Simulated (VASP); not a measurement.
Calculation: optB88-vdW, VASP's PBE PAW potentials (set 64) (plane waves; VASP).

VASP input:

**INCAR**
```
AGGAC = 0.0
ALGO = Normal
EDIFF = 1E-7
ENCUT = 520
GGA = BO
ICHARG = 11
ISMEAR = 0
LASPH = .TRUE.
LCHARG = .FALSE.
LMAXMIX = 4
LORBIT = 11
LREAL = .FALSE.
LUSE_VDW = .TRUE.
LWAVE = .FALSE.
NELM = 100
PARAM1 = 0.1833333333
PARAM2 = 0.22
PREC = Accurate
SIGMA = 0.05
SYSTEM = PbI2
```

**POSCAR**
```
PbI2
1
    2.3001427128    -3.9839642061     0.0000000000
    2.3001427128     3.9839642061     0.0000000000
    0.0000000000     0.0000000000     7.0532446881
Pb I
1 2
Direct
  0.0000000000   0.0000000000   0.0000000000
  0.3333330000   0.6666670000   0.2689724289
  0.6666670000   0.3333330000   0.7310275711
```

### KPOINTS
```
k-points along high-symmetry lines
10
Line-mode
Reciprocal
  0.000000   0.000000   0.000000 ! GAMMA
  0.500000  -0.000000   0.000000 ! M

  0.500000  -0.000000   0.000000 ! M
  0.333333   0.333333   0.000000 ! K

  0.333333   0.333333   0.000000 ! K
  0.000000   0.000000   0.000000 ! GAMMA

  0.000000   0.000000   0.000000 ! GAMMA
  0.000000   0.000000   0.500000 ! A

  0.000000   0.000000   0.500000 ! A
  0.500000  -0.000000   0.500000 ! L

  0.500000  -0.000000   0.500000 ! L
  0.333333   0.333333   0.500000 ! H

  0.333333   0.333333   0.500000 ! H
  0.000000   0.000000   0.500000 ! A

  0.500000  -0.000000   0.500000 ! L
  0.500000  -0.000000   0.000000 ! M

  0.333333   0.333333   0.500000 ! H
  0.333333   0.333333   0.000000 ! K
```

POTCAR, in this order: Pb_d I (PBE.64 set). Program: vasp_std. Read from the step before: CHGCAR.

Output

**OSZICAR**
```
       N       E                     dE             d eps       ncg     rms          rms(c)
DAV:   1     0.241307997948E+03    0.24131E+03   -0.11950E+04  3240   0.137E+03
DAV:   2     0.207421862386E+02   -0.22057E+03   -0.21527E+03  3844   0.326E+02
DAV:   3    -0.253104556507E+00   -0.20995E+02   -0.20333E+02  4156   0.108E+02
DAV:   4    -0.107886221030E+01   -0.82576E+00   -0.82411E+00  4106   0.257E+01
DAV:   5    -0.109989951486E+01   -0.21037E-01   -0.21033E-01  4214   0.364E+00
DAV:   6    -0.110038465948E+01   -0.48514E-03   -0.48514E-03  4282   0.526E-01
DAV:   7    -0.110039439117E+01   -0.97317E-05   -0.97316E-05  4202   0.713E-02
DAV:   8    -0.110039455250E+01   -0.16133E-06   -0.16140E-06  4266   0.926E-03
DAV:   9    -0.110039455398E+01   -0.14743E-08   -0.14975E-08  2620   0.106E-03
   1 F= -.11003946E+01 E0= -.11003946E+01  d E =-.137298E-13
```

### OUTCAR
```
 val. band max:        2.2302687674   @ k =   0.0000   0.0000   0.5000

 cond. band min:       4.4016269711   @ k =   0.0000   0.0000   0.5000



 k-point     1 :       0.0000    0.0000    0.0000
  band No.  band energies     occupation
      1     -13.9398      2.00000
      2     -13.9398      2.00000
      3     -13.9235      2.00000
      4     -13.9192      2.00000
      5     -13.9192      2.00000
      6      -9.8360      2.00000
      7      -9.1591      2.00000
      8      -4.7832      2.00000
      9       1.0476      2.00000
     10       1.3269      2.00000
     11       1.3269      2.00000
     12       1.3903      2.00000
     13       1.3903      2.00000
     14       1.5679      2.00000
     15       4.6901      0.00000
     16       5.4947      0.00000
     17       5.4947      0.00000
     18       8.5352      0.00000

 k-point     2 :       0.0556    0.0000    0.0000
  band No.  band energies     occupation
      1     -13.9406      2.00000
      2     -13.9394      2.00000
      3     -13.9232      2.00000
      4     -13.9195      2.00000
      5     -13.9191      2.00000
      6      -9.8229      2.00000
      7      -9.1533      2.00000
      8      -4.7902      2.00000
      9       0.8011      2.00000
     10       1.2184      2.00000
     11       1.2351      2.00000
     12       1.4693      2.00000
     13       1.5504      2.00000
     14       1.6519      2.00000
     15       4.7643      0.00000
     16       5.4173      0.00000
     17       5.5138      0.00000
     18       8.6805      0.00000

 k-point     3 :       0.1111    0.0000    0.0000
  band No.  band energies     occupation
      1     -13.9431      2.00000
      2     -13.9382      2.00000
      3     -13.9224      2.00000
      4     -13.9202      2.00000
      5     -13.9189      2.00000
      6      -9.7843      2.00000
      7      -9.1367      2.00000
      8      -4.8120      2.00000
      9       0.4575      2.00000
     10       0.9997      2.00000
...
```

The density is held fixed in this step, so its total energy and stress have no physical meaning. Unless said otherwise, spin-orbit coupling is left out, though it shifts the bands of the heavy elements here.

The compound is PbI2 in the 1T layered structure. It was relaxed first.
